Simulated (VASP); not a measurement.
A 62-atom supercell of InP (zinc blende) holds In vacancy with a neighbouring P vacancy in charge state -2. It is relaxed twice, with the total moment held at 0 and at 2 μB. Method: PBE GGA, VASP's PBE PAW potentials (set 64) (plane waves; VASP). Numerical set-up: PREC = Normal, LREAL = Auto, ISYM = 0, NELECT = 250.0, EDIFF = 1E-5, 400 eV cut-off, 1×1×1 Γ-centred mesh, Gaussian smearing of 0.050 eV, potentials In P.

The cell is charged, with a uniform compensating background. The supercell is sampled at Γ alone, which is coarse: total energies, pressure and levels can be off, energies of defects by several tenths of an eV.

Task: Which spin state lies lower, and by how much?

Result: The state with 0 μB lies lower, by 0.62 eV.

The cell is a supercell with a defect, built from InP (zinc blende).
